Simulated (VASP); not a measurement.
Input for VASP

POSCAR:
```
NaH
3.3749080
  0.0000000000   0.7071066826   0.7071066826
  0.7071066826   0.0000000000   0.7071066826
  0.7071066826   0.7071066826   0.0000000000
Na H
1 1
Cart
  0.0143733575  -0.0006972072  -0.0234879627
  0.6927333251   0.7078038898   0.7305946453
```

### INCAR
```
SYSTEM = NaH
PREC = Accurate
ENCUT = 300
EDIFF = 1E-6
NELM = 100
ALGO = Normal
LREAL = .FALSE.
LASPH = .TRUE.
ISMEAR = -1
SIGMA = 0.01
GGA = PE
LWAVE = .FALSE.
LCHARG = .FALSE.
ISIF = 2
```

KPOINTS:
```
Automatic mesh
0
Gamma
10 10 10
0 0 0
```

POTCAR, in this order: Na_pv H (PBE.64 set). Program: vasp_std.

Task: Write an equivalent input for the unnamed code.

Result: One equivalent input (not run):
Unnamed-code input:
```yaml
crystal:
  lattice:
    - [0.0000000, 2.3864200, 2.3864200]
    - [2.3864200, 0.0000000, 2.3864200]
    - [2.3864200, 2.3864200, 0.0000000]
  atoms:
    - { symbol: Na, position: [-0.0272650, -0.0059520, 0.0262790] }
    - { symbol: H, position: [0.5272650, 0.5059520, 0.4737210] }
kpoints:
  mp_grid: { grid: [10, 10, 10] }
hamiltonian:
  xc: pbe
  pseudopotentials: { kind: paw }
scf:
  occupations: { method: fermi_dirac, width: 0.01 }
  max_iter: 100
output: { forces: true, stress: true, eigenvalues: true }
```
What does not carry over: each code has its own PAW files, so the cut-off isn't converted (ENCUT is set for VASP's; basis.ecutwfc is left out, and the unnamed code then takes the one that its files recommend); the unnamed code stops its SCF on the density residual and VASP on the energy change (EDIFF).

The structure comes from a computed database's NaH entry; how it stands against other phases isn't given here. The cell was not relaxed at this level, atoms are displaced from their ideal sites.
